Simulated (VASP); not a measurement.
# GaSb (F-43m) under uniaxial stress along [001]

How do the elastic response and the band edges of GaSb follow uniaxial stress along [001]?

Main program and level: VASP 6.6.1; PBEsol; plane waves and PAW (Ga_d, Sb), in the first sound run; inputs show where later runs differ.

## (1) The starting structure

The structure is cubic, space group F-43m (No. 216). Conventional cell: a = 6.096 Å, b = 6.096 Å, c = 6.096 Å, α = 90.00°, β = 90.00°, γ = 90.00°. Ga has 4 Sb at 2.64 Å nearest. Nearest to Sb lie 4 Ga at 2.64 Å. Farther neighbours are not listed.

## (2) Relax the crystal, PBEsol

The series starts from the cell that this level prefers, so that zero strain is near zero stress.

Level: PBEsol; plane waves and PAW (Ga_d, Sb).

Input file INCAR:

```
SYSTEM = GaSb
PREC = Accurate
ENCUT = 450
EDIFF = 1E-07
NELM = 120
ISMEAR = 0
SIGMA = 0.02
LREAL = .FALSE.
ALGO = Normal
GGA = PS
NBANDS = 15
LASPH = .TRUE.
LORBIT = 11
LWAVE = .FALSE.
LCHARG = .FALSE.
KPAR = 12
IBRION = 2
NSW = 40
ISIF = 3
EDIFFG = -0.005
POTIM = 0.4
```

Input file POSCAR:

```
GaSb
1.0
    0.0000000000      3.0480000000      3.0480000000
    3.0480000000      0.0000000000      3.0480000000
    3.0480000000      3.0480000000      0.0000000000
Ga Sb
1 1
Direct
    0.0000000000      0.0000000000      0.0000000000
    0.2500000000      0.2500000000      0.2500000000
```

Input file KPOINTS:

```
Automatic mesh
0
Gamma
9 9 9
0 0 0
```

The projector-augmented-wave data sets are Ga_d and Sb (PBE family, release 64).

Run with:

```sh
> mpirun -np 12 vasp_std
```

What it wrote:

```text
[banner, memory and clock lines left out]
running   12 mpi-ranks, on    1 nodes
[...]
|                                                                             |
|           W    W    AA    RRRRR   N    N  II  N    N   GGGG   !!!           |
|           W    W   A  A   R    R  NN   N  II  NN   N  G    G  !!!           |
|           W    W  A    A  R    R  N N  N  II  N N  N  G       !!!           |
|           W WW W  AAAAAA  RRRRR   N  N N  II  N  N N  G  GGG   !            |
|           WW  WW  A    A  R   R   N   NN  II  N   NN  G    G                |
|           W    W  A    A  R    R  N    N  II  N    N   GGGG   !!!           |
|                                                                             |
|     For optimal performance we recommend to set                             |
|       NCORE = 2 up to number-of-cores-per-socket                            |
|     NCORE specifies how many cores store one orbital (NPAR=cpu/NCORE).      |
|     This setting can greatly improve the performance of VASP for DFT.       |
[...]
DAV:  13    -0.815028012923E+01    0.19904E-07   -0.42437E-08   910   0.145E-03
   1 F= -.81502801E+01 E0= -.81502785E+01  d E =-.815028E+01
[...]
N       E                     dE             d eps       ncg     rms          rms(c)
DAV:   1    -0.816106315448E+01   -0.10783E-01   -0.13185E-01  1316   0.603E+00    0.575E-01
DAV:   2    -0.815304126619E+01    0.80219E-02   -0.14385E-02  1295   0.220E+00    0.264E-01
DAV:   3    -0.815105582165E+01    0.19854E-02   -0.21951E-03  1330   0.753E-01    0.596E-02
DAV:   4    -0.815084330748E+01    0.21251E-03   -0.23662E-04  1220   0.204E-01    0.201E-02
DAV:   5    -0.815082408147E+01    0.19226E-04   -0.14867E-05  1317   0.457E-02    0.562E-03
DAV:   6    -0.815082352652E+01    0.55495E-06   -0.22602E-06  1323   0.248E-02    0.246E-03
DAV:   7    -0.815082362906E+01   -0.10254E-06   -0.24118E-07  1134   0.556E-03    0.107E-03
DAV:   8    -0.815082367722E+01   -0.48162E-07   -0.26029E-08   721   0.125E-03
   2 F= -.81508237E+01 E0= -.81508002E+01  d E =-.543548E-03
 trial-energy change:   -0.000544  1 .order   -0.000568   -0.001140    0.000003
 step:   0.9969(harm=  0.9973)  dis= 0.00000  next Energy=    -8.150824 (dE=-0.544E-03)
 reached required accuracy - stopping structural energy minimisation
```

Elapsed: 6 s, on 12 MPI ranks of Intel Xeon 6975P-C (Granite Rapids), shared host; peak memory 2.3 GiB.

Lines that name or quote the potential files are left out of all logs, and their timing lines are given in words.

From OUTCAR (step 2):

```text
  Total       -0.0003826     -0.0003826     -0.0003826     -0.0000000      0.0000000      0.0000000
  in kB       -0.0107369     -0.0107369     -0.0107369     -0.0000000      0.0000000      0.0000000
  external PRESSURE =      -0.0107369 kB  Pullay stress =       0.0000000 kB

 POSITION                                       TOTAL-FORCE (eV/Angst)
 -----------------------------------------------------------------------------------
      0.00000      3.05625      3.05625        -0.000000     -0.000000      0.000000
      1.52813      1.52813      1.52813         0.000000      0.000000     -0.000000
 -----------------------------------------------------------------------------------
    total drift:                                0.000000      0.000000      0.000000

  FREE ENERGIE OF THE ION-ELECTRON SYSTEM (eV)
  ---------------------------------------------------
  free  energy   TOTEN  =        -8.1508236772 eV

  energy  without entropy=       -8.1507766538  energy(sigma->0) =       -8.15080017

 reached required accuracy - stopping structural energy minimisation

[... 3 further parts left out ...]
[key lines of the parts left out:]
E-fermi :   4.7709
```

Numbers from this step:

| Quantity | Value |
| --- | --- |
| energy(sigma→0) of the program | -8.1508 eV |
| stress, compression positive | xx, yy, zz 0.00, 0.00, 0.00 GPa |
| volume | 57.095 Å³ |
| ionic steps | 2 |

## (3) Strain across the axis, PBEsol

One member in full: the axis is strained by 1 %, and the two directions across it are strained alike until their mean stress is under 0.012 GPa or five steps are spent.

Level: PBEsol; plane waves and PAW (Ga_d, Sb); cell typed or built by script.

Edit INCAR of step 2 so:

```diff
@@ -15,7 +15,7 @@
 LCHARG = .FALSE.
-KPAR = 12
-IBRION = 2
-NSW = 40
-ISIF = 3
-EDIFFG = -0.005
-POTIM = 0.4
+KPAR = 3
+IBRION = 1
+NSW = 25
+ISIF = 2
+EDIFFG = -0.004
+POTIM = 0.3
```

Input file POSCAR:

```
GaSb
1.0
    0.0000000000      3.0470838320      3.0868151150
    3.0470838320      0.0000000000      3.0868151150
    3.0470838320      3.0470838320      0.0000000000
Ga Sb
1 1
Direct
    0.0000000000      0.0000000000      0.0000000000
    0.2500000000      0.2500000000      0.2500000000
```

KPOINTS is that of step 2.

Run with:

```sh
> mpirun -np 3 vasp_std
```

What it wrote:

```text
[banner, memory and clock lines left out]
running    3 mpi-ranks, on    1 nodes
[...]
[... a notice as in an earlier step ...]

 LDA part: xc-table for (Slater+PW92), standard interpolation
 POSCAR, INCAR and KPOINTS ok, starting setup
[...]
entering main loop
       N       E                     dE             d eps       ncg     rms          rms(c)
DAV:   1     0.776797369404E+02    0.77680E+02   -0.81100E+03  2266   0.136E+03
DAV:   2    -0.222494585839E+01   -0.79905E+02   -0.77051E+02  2628   0.288E+02
DAV:   3    -0.814062298720E+01   -0.59157E+01   -0.59020E+01  2691   0.660E+01
DAV:   4    -0.824723890975E+01   -0.10662E+00   -0.10660E+00  2767   0.100E+01
[...]
DAV:  11    -0.815013536962E+01   -0.94226E-05   -0.12304E-05  2523   0.251E-02    0.386E-03
DAV:  12    -0.815013555473E+01   -0.18511E-06   -0.51031E-07  3034   0.690E-03    0.776E-04
DAV:  13    -0.815013555530E+01   -0.56889E-09   -0.39441E-08  1951   0.138E-03
   1 F= -.81501356E+01 E0= -.81501200E+01  d E =-.815014E+01
 BRION: g(F)=  0.854E-46 g(S)=  0.000E+00
 reached required accuracy - stopping structural energy minimisation
```

Elapsed: 10 s, on 3 MPI ranks; peak memory 0.58 GiB.

Parts of OUTCAR (step 3):

```text
  Total        0.0018683      0.0018683     -0.2016907      0.0000000      0.0000000      0.0000000
  in kB        0.0522220      0.0522220     -5.6375066      0.0000000      0.0000000      0.0000000
  external PRESSURE =      -1.8443542 kB  Pullay stress =       0.0000000 kB

 POSITION                                       TOTAL-FORCE (eV/Angst)
 -----------------------------------------------------------------------------------
      0.00000      0.00000      0.00000         0.000000      0.000000      0.000000
      1.52354      1.52354      1.54341        -0.000000     -0.000000     -0.000000
 -----------------------------------------------------------------------------------
    total drift:                               -0.000000     -0.000000      0.000000

  FREE ENERGIE OF THE ION-ELECTRON SYSTEM (eV)
  ---------------------------------------------------
  free  energy   TOTEN  =        -8.1501355553 eV

  energy  without entropy=       -8.1501044958  energy(sigma->0) =       -8.15012003

[... 1 part as in an earlier step ...]

[... 3 further parts left out ...]
[key lines of the parts left out:]
E-fermi :   4.7437
```

Read from the output:

| Property | Result |
| --- | --- |
| energy(sigma→0) of the program | -8.1501 eV |
| stress, compression positive | xx, yy, zz 0.01, 0.01, -0.56 GPa |
| ionic steps | 1 |

## (4) Band edges, TB-mBJ with spin-orbit coupling

Short lines in KPOINTS_OPT sample the zone centre along and across the axis, for masses, and the other valleys.

Level: TB-mBJ, spin-orbit coupling; plane waves and PAW (Ga_d, Sb); cell typed or built by script.

TB-mBJ has no energy functional, so the total energy, stress and pressure in this output mean nothing.

Input file INCAR:

```
SYSTEM = GaSb
PREC = Accurate
ENCUT = 450
EDIFF = 1E-06
NELM = 150
ISMEAR = 0
SIGMA = 0.02
LREAL = .FALSE.
ALGO = Normal
METAGGA = MBJ
LASPH = .TRUE.
LNONCOLLINEAR = .TRUE.
MAGMOM = 0 0 0 0 0 0
NBANDS = 28
GGA_COMPAT = .FALSE.
LSORBIT = .TRUE.
LWAVE = .FALSE.
LCHARG = .FALSE.
KPAR = 3
```

POSCAR is that of step 3.

Input file KPOINTS:

```
Automatic mesh
0
Gamma
7 7 7
0 0 0
```

Input file KPOINTS_OPT:

```
Line mode
6
Line-mode
Reciprocal
  0.00000000   0.00000000   0.00000000
  0.02456409   0.02456409   0.00000000

  0.00000000   0.00000000   0.00000000
  0.00000000  -0.02424792  -0.02424792

  0.31000000   0.31000000   0.00000000
  0.50000000   0.50000000   0.00000000

  0.00000000   0.31000000   0.31000000
  0.00000000   0.50000000   0.50000000

  0.45000000   0.45000000   0.45000000
  0.50000000   0.50000000   0.50000000

  0.45000000   0.00000000   0.00000000
  0.50000000   0.00000000   0.00000000

  0.42500000   0.42500000   0.00000000
  0.42500000   0.44924792   0.02424792

  0.50000000   0.50000000   0.50000000
  0.48285413   0.51714587   0.50000000
```

Run with:

```sh
> mpirun -np 3 vasp_ncl
```

What it wrote:

```text
[banner, memory and clock lines left out]
running    3 mpi-ranks, on    1 nodes
[...]
[... a notice as in an earlier step ...]

 LDA part: xc-table for (None), standard interpolation
 POSCAR, INCAR and KPOINTS ok, starting setup
[...]
entering main loop
       N       E                     dE             d eps       ncg     rms          rms(c)
DAV:   1     0.525435856401E+03    0.52544E+03   -0.75060E+03  3340   0.147E+03
DAV:   2     0.423464279650E+03   -0.10197E+03   -0.97744E+02  3560   0.355E+02
DAV:   3     0.411506088629E+03   -0.11958E+02   -0.11797E+02  3892   0.102E+02
DAV:   4     0.411159188262E+03   -0.34690E+00   -0.34602E+00  3764   0.190E+01
[...]
DAV:  29     0.412646799330E+03    0.38473E-05   -0.22314E-11  1624   0.516E-05    0.392E-06
DAV:  30     0.412646801270E+03    0.19398E-05   -0.15714E-11  1624   0.342E-05    0.517E-07
DAV:  31     0.412646801590E+03    0.32045E-06   -0.67170E-12  1624   0.268E-05
   1 F= 0.41264680E+03 E0= 0.41264680E+03  d E =-.193829E-11  mag=    -0.0000     0.0000     0.0000
 Start KPOINTS_OPT (optional k-point list driver)
k-point batch [1-48\48]
       N       E                     dE             ncg
DAV:   1     0.909365465823E+03   -0.15685E+05     2776
DAV:   2    -0.415769493351E+04   -0.50671E+04     2984
DAV:   3    -0.477080866074E+04   -0.61311E+03     3256
DAV:   4    -0.479109844072E+04   -0.20290E+02     3164
DAV:   5    -0.479162320351E+04   -0.52476E+00     3276
DAV:   6    -0.479165164645E+04   -0.28443E-01     3868
DAV:   7    -0.479165199163E+04   -0.34517E-03     3400
DAV:   8    -0.479165199464E+04   -0.30112E-05     2544
DAV:   9    -0.479165199507E+04   -0.43006E-06     2016
```

It took 2.4 min on 3 MPI ranks; peak memory 1.3 GiB; 5.8 min of CPU time.

OUTCAR, selected parts (step 4):

```text
  LATTYP: Found a body centered tetragonal cell.
 ALAT       =     4.3092272809
 C/A-ratio  =     1.4326536587

 Subroutine GETGRP returns: Found  8 space group operations
 (whereof  8 operations were pure point group operations)

The static configuration has the point symmetry D_2d.

 Found     58 irreducible k-points:

   k-points           NKPTS =     58   k-points in BZ     NKDIM =     58   number of bands    NBANDS=     28

   dimension x,y,z NGX =    30 NGY =   30 NGZ =   30
   dimension x,y,z NGXF=    60 NGYF=   60 NGZF=   60

   ENCUT  =  450.0 eV  33.07 Ry    5.75 a.u.   7.50  7.50  7.45*2*pi/ulx,y,z

   NELECT =      18.0000    total number of electrons

 E-fermi :   5.1208

 k-point     1 :       0.0000    0.0000    0.0000
  band No.  band energies     occupation
    ...
     14       4.3360      1.00000
     15       4.9864      1.00000
     16       4.9864      1.00000
     17       5.0392      1.00000
     18       5.0392      1.00000
     19       5.6492      0.00000
     20       5.6492      0.00000
     21       7.7693      0.00000
     22       7.7693      0.00000
     23       7.9479      0.00000
    ...

 k-point     2 :       0.1429   -0.0000    0.0000
  band No.  band energies     occupation
    ...
     14       2.7433      1.00000
     15       4.2930      1.00000
     16       4.2985      1.00000
     17       4.7109      1.00000
     18       4.7116      1.00000
     19       6.4113      0.00000
     20       6.4132      0.00000
     21       8.2332      0.00000
     22       8.2381      0.00000
     23       8.3727      0.00000
    ...

  Total      -68.9275780    -68.9275780    -69.3151717      0.0000000      0.0000000      0.0000000
  in kB    -1926.6116456  -1926.6116456  -1937.4453741      0.0000000      0.0000000      0.0000000
  external PRESSURE =   -1930.2228884 kB  Pullay stress =       0.0000000 kB

 POSITION                                       TOTAL-FORCE (eV/Angst)
 -----------------------------------------------------------------------------------
      0.00000      0.00000      0.00000         0.000000      0.000000      0.000000
      1.52354      1.52354      1.54341        -0.000000     -0.000000      0.000000
 -----------------------------------------------------------------------------------
    total drift:                                0.000002      0.000002      0.000001

  FREE ENERGIE OF THE ION-ELECTRON SYSTEM (eV)
  ---------------------------------------------------
  free  energy   TOTEN  =       412.6468015903 eV

  energy  without entropy=      412.6468015903  energy(sigma->0) =      412.64680159

 Spin-Orbit-Coupling matrix elements
 Ion:    1  E_soc:     -0.0116836
 Ion:    2  E_soc:     -0.1185298

[... 1 part as in an earlier step ...]

[... 7 further parts left out ...]
```

## (5) Band edges, r2SCAN with spin-orbit coupling

Short lines in KPOINTS_OPT sample the zone centre along and across the axis, for masses, and the other valleys.

Level: r2SCAN, spin-orbit coupling; plane waves and PAW (Ga_d, Sb); cell typed or built by script.

Edit INCAR of step 4 so:

```diff
@@ -4,3 +4,3 @@
 EDIFF = 1E-06
-NELM = 150
+NELM = 100
 ISMEAR = 0
@@ -9,3 +9,3 @@
 ALGO = Normal
-METAGGA = MBJ
+METAGGA = R2SCAN
 LASPH = .TRUE.
```

POSCAR is that of step 4.

KPOINTS is that of step 4.

KPOINTS_OPT is that of step 4.

Run with:

```sh
> mpirun -np 3 vasp_ncl
```

What it wrote:

```text
[... set-up lines as in an earlier step ...]
 entering main loop
       N       E                     dE             d eps       ncg     rms          rms(c)
DAV:   1     0.817886529822E+02    0.81789E+02   -0.78195E+03  3344   0.153E+03
DAV:   2    -0.260718977171E+02   -0.10786E+03   -0.10353E+03  3600   0.376E+02
DAV:   3    -0.390877190746E+02   -0.13016E+02   -0.12827E+02  3944   0.109E+02
DAV:   4    -0.394786681934E+02   -0.39095E+00   -0.38992E+00  3816   0.207E+01
[...]
DAV:  12    -0.376548096059E+02    0.15042E-04   -0.75887E-05  4288   0.136E-01    0.629E-03
DAV:  13    -0.376548066812E+02    0.29248E-05   -0.59669E-06  3428   0.236E-02    0.476E-03
DAV:  14    -0.376548068473E+02   -0.16617E-06   -0.16657E-07  2072   0.420E-03
   1 F= -.37654807E+02 E0= -.37654807E+02  d E =-.105560E-11  mag=     0.0000     0.0000    -0.0000
 Start KPOINTS_OPT (optional k-point list driver)
k-point batch [1-48\48]
       N       E                     dE             ncg
DAV:   1     0.754816690278E+03   -0.15839E+05     2780
DAV:   2    -0.443056398892E+04   -0.51854E+04     2936
DAV:   3    -0.507369750059E+04   -0.64313E+03     3300
DAV:   4    -0.509542136213E+04   -0.21724E+02     3136
DAV:   5    -0.509596796557E+04   -0.54660E+00     3420
DAV:   6    -0.509599543732E+04   -0.27472E-01     3708
DAV:   7    -0.509599571800E+04   -0.28068E-03     3548
DAV:   8    -0.509599572135E+04   -0.33483E-05     2560
DAV:   9    -0.509599572179E+04   -0.43339E-06     2020
```

Wall time 4.5 min (3 MPI ranks); peak memory 1.3 GiB; 11 min of CPU time.

From OUTCAR (step 5):

```text
  Total        0.1994377      0.1994377     -0.0408164      0.0000000      0.0000000      0.0000000
  in kB        5.5745327      5.5745327     -1.1408692      0.0000000      0.0000000      0.0000000
  external PRESSURE =       3.3360654 kB  Pullay stress =       0.0000000 kB

 POSITION                                       TOTAL-FORCE (eV/Angst)
 -----------------------------------------------------------------------------------
      0.00000      0.00000      0.00000        -0.000000     -0.000000     -0.000000
      1.52354      1.52354      1.54341         0.000000      0.000000      0.000000
 -----------------------------------------------------------------------------------
    total drift:                               -0.000003     -0.000003     -0.000002

  FREE ENERGIE OF THE ION-ELECTRON SYSTEM (eV)
  ---------------------------------------------------
  free  energy   TOTEN  =       -37.6548068473 eV

  energy  without entropy=      -37.6548068473  energy(sigma->0) =      -37.65480685

[... 2 parts as in an earlier step ...]

[... 1 further part left out ...]
[key lines of the parts left out:]
E-fermi :   5.0073
```

Numbers from this step:

| Property | Result |
| --- | --- |
| energy(sigma→0) of the program | -37.6548 eV |
| stress, compression positive | xx, yy, zz 0.56, 0.56, -0.11 GPa |

The run ends at a pressure of 0.33 GPa.

(Continued in part 2 of 2.)

[Lines on the potential files, build, host, timing and source positions are cut from VASP's logs without a mark.]

[Logs are printed without paths, hosts, clocks, repeated set-up lines and the standing remarks that a program may print on its own settings, such as how far it seeks lower states.]

[Hosts, paths, dates, database ids (printed as entryN), source tags and the programs' standing remarks are cut or masked in the printed files.]

[In band tables of VASP the shares of atoms and orbitals are scaled to a sum of 1 inside the atoms' spheres.]
